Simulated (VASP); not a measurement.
Sn₂C₆ (ordered alloy cell): computed properties

Computed with PBEsol GGA, VASP's PBE PAW potentials (set 64) (plane waves; VASP).

```json
{
 "space_group": "R-3m (166)",
 "cell": "a = b = 6.0951 Å, c = 11.1615 Å, α = β = 90.00°, γ = 120.00°",
 "volume_per_atom": "14.96 Å³/atom",
 "band gap (over mesh and band path)": "1.45 eV",
 "smallest direct gap (over mesh and band path)": "1.88 eV",
 "band_edge_character": "indirect, S0 to L-Γ at 0.73",
 "density": "4.29 g/cm³"
}
```

```cif
data_C6Sn2
_chemical_formula_sum 'Sn2 C6'
_space_group_name_H-M_alt 'P 1'
_space_group_IT_number 1
_cell_length_a 5.12109
_cell_length_b 5.12109
_cell_length_c 5.12109
_cell_angle_alpha 73.039
_cell_angle_beta 73.039
_cell_angle_gamma 73.039
loop_
_space_group_symop_operation_xyz
  'x, y, z'
loop_
_atom_site_label
_atom_site_type_symbol
_atom_site_fract_x
_atom_site_fract_y
_atom_site_fract_z
_atom_site_occupancy
Sn1 Sn 0.99901 0.99901 0.99901 1
Sn2 Sn 0.25099 0.25099 0.25099 1
C1 C 0.49187 0.49187 0.89257 1
C2 C 0.75813 0.75813 0.35743 1
C3 C 0.49187 0.89257 0.49187 1
C4 C 0.75813 0.35743 0.75813 1
C5 C 0.89257 0.49187 0.49187 1
C6 C 0.35743 0.75813 0.75813 1
```

Unless said otherwise, spin-orbit coupling is left out, though it shifts the bands of the heavy elements here.

The structure was generated: Sn2C6 was put into an ordered model structure (R-3m), which need not be its known phase. It was relaxed first, which changed the volume by +51 % and broke up the diamond-type network it started from: each carbon now has three neighbours (two C, one Sn), and the carbon atoms form flat six-membered rings. The values above belong to this rebuilt structure, not to a diamond-type Sn–C alloy. Symmetry was kept, so distortions that lower it aren't found.
